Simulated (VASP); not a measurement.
VASP runs on VN (rock salt) share one base input (PBE GGA, plane waves, VASP's PBE PAW potentials (set 64)) and change the settings named in each case.

File KPOINTS:
```
Regular mesh
0
gamma
  14 14 14
```

### INCAR
```
ALGO  =  Normal
EDIFF  =  1E-6
ENCUT  =  520
GGA  =  PE
ISIF  =  2
ISMEAR  =  1
LASPH  =  .True.
LCHARG  =  .False.
LMAXMIX  =  4
LREAL  =  .False.
LWAVE  =  .False.
NELM  =  100
PREC  =  Accurate
SIGMA  =  0.1
SYSTEM  =  VN
```

POSCAR:
```
VN
4.2628360
  0.0000000000   0.5000000000   0.4796886392
  0.4742394500   0.0000000000   0.4796886392
  0.4742394500   0.5000000000   0.0000000000
V N
1 1
direct
  0.0000000000   0.0000000000   0.0000000000
  0.4764940000   0.5235060000   0.5235060000
```

POTCAR, in this order: V_sv N (PBE.64 set). Program: vasp_std.

| change | pressure (GPa) | electronic steps |
|---|---|---|
| base run | 0.83 | 14 |
| EDIFF = 1E-2 | 4.51 | 10 |
| EDIFF = 1E-3 | -0.75 | 11 |
| EDIFF = 1E-4 | 0.63 | 12 |
| EDIFF = 1E-5 | 0.86 | 13 |
| EDIFF = 1E-8 | 0.83 | 16 |

At EDIFF = 1E-2 and 1E-3 the electronic loop stops too early for the pressure: its deviations from the base run are convergence error, and even their sign changes. From 1E-5 on, the pressure is close to its converged value.

Left out are runs that ran out of time, are held back, or changed the cell or the kind of run, fixed moments of cells without a moment, rows past the twelfth, gaps on odd meshes, pressures of charged cells and columns that move by less than the noise.

The compound is VN in the rock salt structure, which distorts at low temperature. The cell was not relaxed at this level, it is distorted from the ideal structure. The run is not spin-polarised, so no magnetic state was tried. VASP warned that the highest band is occupied, so more bands are needed.
